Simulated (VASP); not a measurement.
Computed with PBE GGA, VASP's PBE PAW potentials (set 64) (plane waves; VASP 6.6.1).

A VASP calculation is set up with these files.

INCAR:
```
SYSTEM = InP
PREC = Accurate
ENCUT = 300
EDIFF = 1E-6
NELM = 100
ALGO = Normal
LREAL = .FALSE.
LASPH = .TRUE.
ISMEAR = -1
SIGMA = 0.01
GGA = PE
LMAXMIX = 4
LWAVE = .FALSE.
LCHARG = .FALSE.
ISIF = 2
```

File KPOINTS:
```
Automatic mesh
0
Gamma
5 5 5
0 0 0
```

POSCAR:
```
InP
1
    0.0000000000     3.0107190000     3.0107190000
    3.0107190000     0.0000000000     3.0107190000
    3.0107190000     3.0107190000     0.0000000000
In P
1 1
Direct
  0.0000000000   0.0000000000   0.0000000000
  0.2500000000   0.2500000000   0.2500000000
```

POTCAR, in this order: In_d P (PBE.64 set). Program: vasp_std.

The resulting files:

OUTCAR:
```
 ion  position               nearest neighbor table
   1  0.000  0.000  0.000-   2 2.61   2 2.61   2 2.61   2 2.61
   2  0.250  0.250  0.250-   1 2.61   1 2.61   1 2.61   1 2.61
  LATTYP: Found a face centered cubic cell.
 ALAT       =     6.0214380000
 Subroutine PRICEL returns:
 Original cell was already a primitive cell.
 Subroutine GETGRP returns: Found 24 space group operations
The static configuration has the point symmetry T_d .
The dynamic configuration has the point symmetry T_d .
 Subroutine INISYM returns: Found 24 space group operations
 Subroutine IBZKPT returns following result:
 Found     10 irreducible k-points:

 Following reciprocal coordinates:
            Coordinates               Weight
  0.000000  0.000000  0.000000      1.000000
  0.200000  0.000000  0.000000      8.000000
  0.400000  0.000000  0.000000      8.000000
  0.200000  0.200000  0.000000      6.000000
  0.400000  0.200000  0.000000     24.000000
 -0.400000  0.200000  0.000000     24.000000
 -0.200000  0.200000  0.000000     12.000000
  0.400000  0.400000  0.000000      6.000000
 -0.400000  0.400000  0.000000     12.000000
 -0.400000  0.400000  0.200000     24.000000
   k-points           NKPTS =     10   k-points in BZ     NKDIM =     10   number of bands    NBANDS=     13
   number of dos      NEDOS =    301   number of ions     NIONS =      2
   total plane-waves  NPLWV =  13824
   dimension x,y,z NGX =    24 NGY =   24 NGZ =   24
   dimension x,y,z NGXF=    48 NGYF=   48 NGZF=   48
   ions per type =               1   1
   PREC   = accura    normal or accurate (medium, high low for compatibility)
   ISTART =      0    job   : 0-new  1-cont  2-samecut
   ICHARG =      2    charge: 1-file 2-atom 10-const
   ISPIN  =      1    spin polarized calculation?
   LNONCOLLINEAR =      F non collinear calculations
   LSORBIT =      F    spin-orbit coupling
   INIWAV =      1    electr: 0-lowe 1-rand  2-diag
   ENCUT  =  300.0 eV  22.05 Ry    4.70 a.u.   6.01  6.01  6.01*2*pi/ulx,y,z
   NELM   =    100;   NELMIN=  2; NELMDL= -5     # of ELM steps
   EDIFF  = 0.1E-05   stopping-criterion for ELM
   LREAL  =      F    real-space projection
   NLSPLINE    = F    spline interpolate recip. space projectors
   LMAXMIX     =    4 max onsite mixed and CHGCAR
   VOSKOWN=      0    Vosko Wilk Nusair interpolation
   EDIFFG = 0.1E-04   stopping-criterion for IOM
   NSW    =      0    number of steps for IOM
   NBLOCK =      1;   KBLOCK =      1    inner block; outer block
   IBRION =     -1    ionic relax: 0-MD 1-quasi-New 2-CG
   NFREE  =      0    steps in history (QN), initial steepest desc. (CG)
   ISIF   =      2    stress and relaxation
   ISYM   =      2    0-nonsym 1-usesym 2-fastsym
   TEIN   =    0.0    initial temperature
   TEBEG  =    0.0;   TEEND  =   0.0 temperature during run
   SMASS  =  -3.00    Nose mass-parameter (am)
   PSTRESS=    0.0 pullay stress
   NELECT =      18.0000    total number of electrons
   EFERMI =   0.00;   METHOD = LEGACY
   ISMEAR =    -1;   SIGMA  =   0.01  broadening in eV -4-tet -1-fermi 0-gaus
   IALGO  =     38    algorithm
   LDIAG  =      T    sub-space diagonalisation (order eigenvalues)
   IMIX   =      4    mixing-type and parameters
     AMIX     =   0.40;   BMIX     =  1.00
     AMIX_MAG =   1.60;   BMIX_MAG =  1.00
     AMIN     =   0.10
   GGA     = PE    functional components
   VOSKOWN =     0    Vosko Wilk Nusair interpolation
   LHFCALC =     F    Hartree Fock is set to
   LHFONE  =     F    Hartree Fock one center treatment
   AEXX    =    0.0000 exact exchange contribution
   IVDW    =     0    specifies the selected vdW correction
   LEPSILON=     F    determine dielectric tensor
   LRPA    =     F    only Hartree local field effects (RPA)
  energy-cutoff  :      300.00
...
```

**OSZICAR**
```
       N       E                     dE             d eps       ncg     rms          rms(c)
DAV:   1     0.954079445378E+02    0.95408E+02   -0.62503E+03   260   0.101E+03
DAV:   2    -0.234845015491E+01   -0.97756E+02   -0.95137E+02   285   0.264E+02
DAV:   3    -0.861339665999E+01   -0.62649E+01   -0.62157E+01   345   0.741E+01
DAV:   4    -0.875363250738E+01   -0.14024E+00   -0.14017E+00   303   0.130E+01
DAV:   5    -0.876253006856E+01   -0.88976E-02   -0.88974E-02   360   0.263E+00    0.506E+00
DAV:   6    -0.838107758825E+01    0.38145E+00   -0.74843E-01   386   0.139E+01    0.314E+00
DAV:   7    -0.835911980241E+01    0.21958E-01   -0.18218E-01   334   0.326E+00    0.120E+00
DAV:   8    -0.835988989003E+01   -0.77009E-03   -0.14530E-02   310   0.166E+00    0.291E-01
DAV:   9    -0.836068654067E+01   -0.79665E-03   -0.22096E-03   323   0.662E-01    0.178E-01
DAV:  10    -0.836076351401E+01   -0.76973E-04   -0.20684E-04   363   0.122E-01    0.126E-01
DAV:  11    -0.836083181417E+01   -0.68300E-04   -0.54203E-05   295   0.519E-02    0.377E-02
DAV:  12    -0.836084817902E+01   -0.16365E-04   -0.41965E-05   308   0.103E-01    0.159E-02
DAV:  13    -0.836084855173E+01   -0.37271E-06   -0.18691E-06   224   0.122E-02
   1 F= -.83608486E+01 E0= -.83608485E+01  d E =-.174544E-07
```

### OUTCAR
```
------------------------ aborting loop because EDIFF is reached ----------------------------------------
  FORCE on cell =-STRESS in cart. coord.  units (eV):
  Direction    XX          YY          ZZ          XY          YZ          ZX
  --------------------------------------------------------------------------------------
  Total       -0.7055142     -0.7055142     -0.7055142     -0.0000000      0.0000000     -0.0000000
  in kB      -20.7097890    -20.7097890    -20.7097890     -0.0000000      0.0000000     -0.0000000
  external PRESSURE =     -20.7097890 kB  Pullay stress =       0.0000000 kB
  volume of cell :       54.58
      direct lattice vectors                 reciprocal lattice vectors
     0.000000000  3.010719000  3.010719000    -0.166073287  0.166073287  0.166073287
     3.010719000  0.000000000  3.010719000     0.166073287 -0.166073287  0.166073287
     3.010719000  3.010719000  0.000000000     0.166073287  0.166073287 -0.166073287
  FREE ENERGIE OF THE ION-ELECTRON SYSTEM (eV)
  ---------------------------------------------------
  free  energy   TOTEN  =        -8.3608485517 eV

  energy  without entropy=       -8.3608485343  energy(sigma->0) =       -8.36084854
```
(Selected blocks of OUTCAR.)

At this cut-off the stress carries a Pulay error, which pulls relaxed volumes low.

The structure is zinc-blende InP from a computed database's entry, with its cell scaled away from the entry's size and not relaxed at this level. The negative pressure shows that the cell is stretched and would shrink if relaxed; it is not mainly a Pulay error.
